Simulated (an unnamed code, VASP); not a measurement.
**SnS (honeycomb SnS, 1 layer) in two plane-wave programs**

Aim: how closely do two programs agree when they are given the same cell, functional and k mesh? The structure shown is the end of the unnamed-code relaxation below.

Main program and level: unnamed code; plane waves, with VASP 6.6.1 beside it; PBE.

## (1) The starting structure

The cell holds 2 atoms: 1 S and 1 Sn. Cell: a = 3.760 Å, b = 3.760 Å, c = 16.460 Å, α = 90.0°, β = 90.0°, γ = 120.0°. Vacuum lies along c.

## (2) the unnamed code: relaxation, PBE

The unnamed code runs on its default PAW (the set named soft_2) files.

This run makes the geometry at which the two programs are then compared.

Input file input.yaml:

```yaml
crystal:
  lattice:
    - [3.75, 0.0, 0.0]
    - [-1.875, 3.2475952642, 0.0]
    - [0.0, 0.0, 16.46]
  atoms:
    - { symbol: S, position: [0.6666666667, 0.3333333333, 0.4556500608] }
    - { symbol: Sn, position: [0.3333333333, 0.6666666667, 0.5443499392] }
kpoints:
  mp_grid: { grid: [12, 12, 1] }
hamiltonian:
  xc: pbe
scf:
  occupations: { method: fermi_dirac, width: 0.05 }
  convergence: { dr2_threshold: 1.0e-08 }
efield:
  axis: 3
  dipole_correction: true
  ramp_position: 0.97
  ramp_width: 0.04
relax:
  f_tol: 0.01
  cell: { fix: [c, alpha, beta] }
output:
  write_potential: true
  write_density: true
  volumetric_format: npy
```

Started as:

```
dft run input.yaml --threads 2 --pin off --max-ram 4096MiB --backend cpu --events-out ev --progress --plain --runs-dir out
```

Numbers of over 12 decimals in the logs are rounded to 6 here.

The log of the run:

```text
Warning: relax.cell: scf.convergence.dr2_threshold = 1e-8 eV is looser than the 2e-10 eV advised for a relaxation that steers and ends on the stress (1e-10 eV for each atom of the cell: 2). What an SCF threshold leaves in a stress goes as its square root, and in the free energy as the threshold itself, and one threshold admits the most on a small cell: [figures from the program's tests cut] Set scf.convergence.dr2_threshold to 2e-10 eV or tighter. The threshold is an SCF's pass mark: one that does not reach it within its budget of iterations ends unconverged, or closes short of it on a stop that the run arms, and scf.convergence.dr2_threshold's page says what that costs each kind of run
Engine: dft, aarch64-unknown-linux-gnu
Pseudopotentials: kind: paw
Pseudopotential: S, paw, valence charge 6, recommended cutoff 420 eV (normal), S.paw
Pseudopotential: Sn, paw, valence charge 14, recommended cutoff 420 eV (normal), Sn.paw
Functional definition: PBE
  parameter kappa = 0.804
  parameter beta = 0.066725
  exchange = pbe_x(kappa = kappa, mu = beta*pi^2/3)
  correlation = pbe_c(beta = beta)
Crystal: 2 atoms, lattice volume = 200.458 Å³
Basis set: ecut = 420 eV, 3955 PW (Γ), exchange–correlation on 54×54×240 points (8 copies of the dense FFT grid, shifted against one another)
Bands: 14, of which v1, the nominal top of the filled ones, is band 10 counted from 1 (9 counted from 0)
Symmetry: 6 space group operations
Space group: P3m1 (ITA 156), of the structure as read, at distance tolerance 5.9e-5 Å
k-points: 19 of 144 (time reversal used)
Non-local potential: S, projectors of the file, l = 0: 2, l = 1: 2, l = 2: 2
Non-local potential: Sn, projectors of the file, l = 0: 2, l = 1: 2, l = 2: 2, l = 3: 2
PAW form: soft (Blöchl's): semilocal exchange-correlation on the pseudo side does not see the compensation charge
PAW one-centre angular grid: S, 110 points (default); XC on 64 Gauss nodes
PAW one-centre angular grid: Sn, 590 points (default); XC on 64 Gauss nodes
Initial density: superposition of atomic densities (neutral atoms: chi_scale 0, normalization atom), corrected by the library's trained network
Initial wavefunctions: pseudopotential atomic-orbital guess
Functional: x = pbe(κ = 0.804, μ = 0.219515), c = pbe(β = 0.066725)
SCF iter   1: F=—  HF=-6926.947821 eV  |F-HF|=—  |Δ(HF+E_count)|=         —  Δρ=1.91e-3  dr2=4.02e-2  ethr=1.77e-3  p=0.109 e·Å  D=9.85e-2 V/Å  ΔV_dip=-1.62 eV  dr2_dipole=1.08e-2  V_vac-E_F(+/−)=3.85/5.47 eV  ⟨swp⟩=7.2  Hψ=1892  notcnv=0
efield: sawtooth ramp at fractional position 0.9700 (set: `efield.ramp_position`, or a place that a band, a saddle search or an elastic batch's reference lends), width 0.0400; the density the first Hamiltonian is built on has a dipole p = 0.109 e·Å; the dipole correction subtracts the counter field D = 9.85e-2 V/Å, which shifts the + side's vacuum level by -1.62 eV against the − side's; the planar-averaged density in the ramp window peaks in size at 1.6e-5 e/Å³
preconditioner: auto → none  [insulator: Δε(μ)=2.328 eV  Ē_g=9.116 eV  σ=0.050 eV  W_gap=1.00  n_scr=8 (ndim 8)  ℏωp=8.3 eV  f_vac=0.666  D(μ)=0.00/eV (n_scr^D=0)  ε∞_Penn≈1.8]
SCF iter   2: F=—  HF=-6926.981553 eV  |F-HF|=—  |Δ(HF+E_count)|=   3.37e-2  Δρ=4.18e-3  dr2=2.39e-1  ethr=2.01e-4  p=0.032 e·Å  D=2.89e-2 V/Å  ΔV_dip=-0.48 eV  dr2_dipole=5.59e-2  V_vac-E_F(+/−)=4.61/5.09 eV  ⟨swp⟩=3.1  Hψ=737  notcnv=0  recentre
SCF iter   3: F=—  HF=-6926.941710 eV  |F-HF|=—  |Δ(HF+E_count)|=   3.98e-2  Δρ=6.41e-4  dr2=1.96e-3  ethr=2.01e-4  p=0.089 e·Å  D=8.04e-2 V/Å  ΔV_dip=-1.32 eV  dr2_dipole=5.49e-4  V_vac-E_F(+/−)=4.12/5.44 eV  ⟨swp⟩=4.5  Hψ=616  notcnv=0
SCF iter   4: F=—  HF=-6926.941970 eV  |F-HF|=—  |Δ(HF+E_count)|=   2.60e-4  Δρ=2.50e-4  dr2=1.72e-4  ethr=9.80e-6  p=0.081 e·Å  D=7.28e-2 V/Å  ΔV_dip=-1.20 eV  dr2_dipole=3.41e-5  V_vac-E_F(+/−)=4.26/5.45 eV  ⟨swp⟩=2.2  Hψ=412  notcnv=0
SCF iter   5: F=—  HF=-6926.942343 eV  |F-HF|=—  |Δ(HF+E_count)|=   3.73e-4  Δρ=9.47e-5  dr2=1.73e-5  ethr=8.62e-7  p=0.078 e·Å  D=7.03e-2 V/Å  ΔV_dip=-1.16 eV  dr2_dipole=6.33e-8  V_vac-E_F(+/−)=4.31/5.46 eV  ⟨swp⟩=2.1  Hψ=415  notcnv=0
SCF iter   6: F=—  HF=-6926.942461 eV  |F-HF|=—  |Δ(HF+E_count)|=   1.19e-4  Δρ=1.67e-5  dr2=7.98e-7  ethr=8.67e-8  p=0.078 e·Å  D=7.00e-2 V/Å  ΔV_dip=-1.15 eV  dr2_dipole=1.26e-9  V_vac-E_F(+/−)=4.32/5.47 eV  ⟨swp⟩=3.7  Hψ=624  notcnv=0
SCF iter   7: F=—  HF=-6926.942472 eV  |F-HF|=—  |Δ(HF+E_count)|=   1.00e-5  Δρ=5.40e-6  dr2=8.62e-8  ethr=3.99e-9  p=0.078 e·Å  D=7.00e-2 V/Å  ΔV_dip=-1.15 eV  dr2_dipole=7.01e-9  V_vac-E_F(+/−)=4.32/5.47 eV  ⟨swp⟩=3.0  Hψ=515  notcnv=0
[...]
preconditioner: auto → none  [insulator: Δε(μ)=2.322 eV  Ē_g=9.169 eV  σ=0.050 eV  W_gap=1.00  n_scr=8 (ndim 8)  ℏωp=8.3 eV  f_vac=0.666  D(μ)=0.00/eV (n_scr^D=0)  ε∞_Penn≈1.8]
SCF iter   2: F=—  HF=-6926.942622 eV  |F-HF|=—  |Δ(HF+E_count)|=   1.56e-5  Δρ=1.06e-4  dr2=1.56e-4  ethr=1.38e-7  p=0.077 e·Å  D=6.92e-2 V/Å  ΔV_dip=-1.14 eV  dr2_dipole=3.91e-5  V_vac-E_F(+/−)=4.32/5.46 eV  ⟨swp⟩=2.0  Hψ=418  notcnv=0
SCF iter   3: F=—  HF=-6926.942597 eV  |F-HF|=—  |Δ(HF+E_count)|=   2.52e-5  Δρ=1.61e-5  dr2=1.57e-6  ethr=1.38e-7  p=0.079 e·Å  D=7.05e-2 V/Å  ΔV_dip=-1.16 eV  dr2_dipole=2.95e-7  V_vac-E_F(+/−)=4.31/5.47 eV  ⟨swp⟩=3.0  Hψ=456  notcnv=0
SCF iter   4: F=—  HF=-6926.942604 eV  |F-HF|=—  |Δ(HF+E_count)|=   7.39e-6  Δρ=5.12e-6  dr2=4.30e-8  ethr=7.86e-9  p=0.078 e·Å  D=7.04e-2 V/Å  ΔV_dip=-1.16 eV  dr2_dipole=1.76e-11  V_vac-E_F(+/−)=4.31/5.47 eV  ⟨swp⟩=1.6  Hψ=277  notcnv=0
SCF iter   5: F=-6926.942604 eV  HF=-6926.942604 eV  |F-HF|=9.06e-10  |Δ(HF+E_count)|=   1.64e-8  Δρ=1.07e-6  dr2=1.56e-9  ethr=5.00e-11  p=0.078 e·Å  D=7.04e-2 V/Å  ΔV_dip=-1.16 eV  dr2_dipole=1.98e-11  V_vac-E_F(+/−)=4.31/5.47 eV  ⟨swp⟩=9.4  Hψ=1654  notcnv=0
SCF 4 converged in 5 iterations: F = -6926.942604 eV  dr2 = 1.56e-9
relax step   4: F+E_penalty+E_count = -6926.94260422 eV  Δ(F+E_penalty+E_count) = -2.446e-5 eV  max|allowed force component| = 2.621e-5 eV/Å  Δτ_max = 0.0004 Å  P = +0.001 GPa  Ω = 201.486 Å³  energy of the carried Pulay correction = -5.109e-5 eV  fix = [c, alpha, beta]  reactions: c +0.000 GPa  (5 SCF iters, accepted)
Initial wavefunctions: pseudopotential atomic-orbital guess (no wavefunctions were taken with the density)
iter 1 solved again at ethr=1.92e-6 eV; its pass at ethr=3.10e-3 eV (dr2=3.84e-4 eV) is discarded
SCF iter   1: F=—  HF=-6926.942686 eV  |F-HF|=—  |Δ(HF+E_count)|=         —  Δρ=4.25e-6  dr2=1.33e-8  ethr=1.92e-6  p=0.078 e·Å  D=7.04e-2 V/Å  ΔV_dip=-1.16 eV  dr2_dipole=6.26e-11  V_vac-E_F(+/−)=4.31/5.47 eV  ⟨swp⟩=3.2  Hψ=2578  notcnv=0
efield: sawtooth ramp at fractional position 0.9700 (set: `efield.ramp_position`, or a place that a band, a saddle search or an elastic batch's reference lends), width 0.0400; the density the first Hamiltonian is built on has a dipole p = 0.078 e·Å; the dipole correction subtracts the counter field D = 7.04e-2 V/Å, which shifts the + side's vacuum level by -1.16 eV against the − side's; the planar-averaged density in the ramp window peaks in size at 2.9e-7 e/Å³
eigensolver tolerance schedule: the retry pair's looser diagonalisation over-reported the residual by 28846.44 of it (diagonalisation noise at an unbounded share of the residual, at the tolerance the schedule requests for it); recorded, not acted on — ethr = c·dr2/N_el stays at c = 1.0e-1
preconditioner: auto → none  [insulator: Δε(μ)=2.322 eV  Ē_g=9.171 eV  σ=0.050 eV  W_gap=1.00  n_scr=8 (ndim 8)  ℏωp=8.3 eV  f_vac=0.666  D(μ)=0.00/eV (n_scr^D=0)  ε∞_Penn≈1.8]
SCF iter   2: F=—  HF=-6926.942657 eV  |F-HF|=—  |Δ(HF+E_count)|=   2.90e-5  Δρ=2.43e-6  dr2=1.15e-8  ethr=6.66e-11  p=0.078 e·Å  D=7.04e-2 V/Å  ΔV_dip=-1.16 eV  dr2_dipole=1.37e-9  V_vac-E_F(+/−)=4.31/5.47 eV  ⟨swp⟩=4.1  Hψ=702  notcnv=0
SCF iter   3: F=-6926.942657 eV  HF=-6926.942657 eV  |F-HF|=1.54e-7  |Δ(HF+E_count)|=   6.55e-8  Δρ=1.41e-6  dr2=5.35e-9  ethr=5.00e-11  p=0.078 e·Å  D=7.04e-2 V/Å  ΔV_dip=-1.16 eV  dr2_dipole=8.32e-10  V_vac-E_F(+/−)=4.31/5.47 eV  ⟨swp⟩=11.2  Hψ=1958  notcnv=0
SCF 5 converged in 3 iterations: F = -6926.942657 eV  dr2 = 5.35e-9
relax step   5: F+E_penalty+E_count = -6926.94265745 eV  Δ(F+E_penalty+E_count) = -5.323e-5 eV  max|allowed force component| = 1.338e-4 eV/Å  Δτ_max = 0.0000 Å  P = +0.001 GPa  Ω = 201.486 Å³  fix = [c, alpha, beta]  reactions: c -0.000 GPa  stress off target by 1.59e-3 GPa on what of the cell is left free  SCF on the basis re-selected at this cell (its energy is not comparable with the rows above)  (3 SCF iters)
basis re-selected at this cell: Δ(F+E_penalty+E_count) = -5.323e-5 eV, ΔP = -0.000 GPa vs the last step (what re-selecting the basis moved, of the pressure what is left beyond the Pulay correction that the steps carried, after the strain that the cell walked since its last selection, with what the two solves' SCF thresholds leave and, on support functions, any second-order correction that the steps lacked; it is no m [...]
WARN: The output density's exchange-correlation potential varies sharply where the density is thin. Do not read a vacuum level from v_tot or v_xc, or from such a field of the output density. On a cell that repeats whose density bears no net charge and no dipole along the vacuum's axis use v_es (v_loc + v_h of the components); under efield.dipole_correction with no amplitude use v_es + v_field, which holds any externa [...]
SCF converged after 3 iterations
Free energy (F): -6926.942657 eV
Harris-Foulkes:  -6926.942657 eV  (|F-HF|=1.54e-7)
Internal energy: -6926.942657 eV  (E = F + TS)
E sigma→0 (E₀):  -6926.942657 eV
Fermi energy:    -1.679791 eV
Dipole field:    D = 0.070410 V/Å  (p = 0.078401 e·Å, saw-weighted, corrected)
Work function:   Φ+ = 4.3116 eV   Φ− = 5.4706 eV
Levels:          The Fermi level and band energies are counted from a zero that moves with the ramp; work functions are not
--- Per-component energies (eV) ---
  E_band       = -303.495554
  E_kinetic    = 291.072073
  E_local      = -6566.129707  (includes V_loc(G=0)·N_el)
  E_nonlocal   = -3.767615
  E_hartree    = 3257.997611
  E_xc         = -478.950439
  E_vxc        = -182.191165  (∫ρ·V_xc dr)
  E_paw        = -4735.145947  (= ΣΔE_a)
  E_vpaw       = -357.835877  (= ΣTr[D̂ρ^β])
  E_aug_tail   = 0.000001  (compensation charges beyond the density's cutoff)
  E_efield     = 0.002760  (sawtooth field / dipole correction)
  E_vefield    = -0.636186  (∫n·V_field dr)
  E_ewald      = 1307.978605
  E_smearing   = -0.000000  (= −TS)
  E_closure    = 0.000000  (closes the sum)
  Σ components = -6926.942657   (vs F -6926.942657, Δ=0.00e0)
--- Forces (eV/Å), atoms counted from 1 ---
  atom   1  S     -0.00000000     0.00000000     0.00013154
  atom   2  Sn     0.00000000    -0.00000000    -0.00013600
  max |Σ_I F_I| component: 4.47e-6 eV/Å
--- Stress (GPa, compression-positive) ---
        0.001592      -0.000000       0.000000
       -0.000000       0.001592       0.000000
        0.000000       0.000000      -0.000056
  P = ⅓ Tr σ = 0.0010 GPa (0.010 kbar)
--- Band table (eV; the first three rows and the last of 19) ---
  k-point 0: bands = [... 6 lower, -8.4224, -3.3839, -3.3839, -3.1310, -0.1614, 2.3836, 2.5346, 2.5346]
  k-point 1: bands = [... 6 lower, -8.3942, -3.8063, -3.4693, -3.0604, 0.1593, 2.1536, 2.5055, 2.5953]
  k-point 2: bands = [... 6 lower, -8.3389, -4.5919, -3.6870, -2.9612, 0.5014, 1.6395, 2.7009, 2.8482]
  k-point 18: bands = [... 6 lower, -8.8358, -6.1676, -4.8071, -3.2541, -0.3700, 1.3307, 2.7510, 5.5788]
--- Relaxed structure (4 steps of the walk, 3 accepted, 1 SCFs on fresh bases) ---
  F+E_penalty+E_count = -6926.94265745 eV   max|allowed force component| = 1.338e-4 eV/Å   (the final SCF, on the basis selected at the relaxed cell)
  cell:  # Å, volume = 201.4860 Å³
    - [3.759605, 0.0, 0]
    - [-1.879802, 3.255913, 0]
    - [0, 0, 16.46]
  atoms:
    - { symbol: S, position: [0.666667, 0.333333, 0.455788] }
    - { symbol: Sn, position: [0.333333, 0.666667, 0.544212] }
```

Wall time 9.9 s (2 threads of Arm Neoverse V2, shared host); peak memory 0.41 GiB.

In the SCF lines HF is the Harris–Foulkes energy and dr2 the Hartree energy of the density residual, in eV; the loop may stop once dr2 is under the threshold and the program's other checks hold. Hψ counts applications of the Hamiltonian.

(Part 1 of 2 ends here.)

[Lines on the potential files, build, host, timing and source positions are cut from VASP's logs without a mark.]

[Logs are printed without paths, hosts, clocks, repeated set-up lines and the standing remarks that a program may print on its own settings, such as how far it seeks lower states.]

[Hosts, paths, dates, database ids (printed as entryN), source tags and the programs' standing remarks are cut or masked in the printed files.]

[VASP runs that did not converge can be left out without a line of their own.]
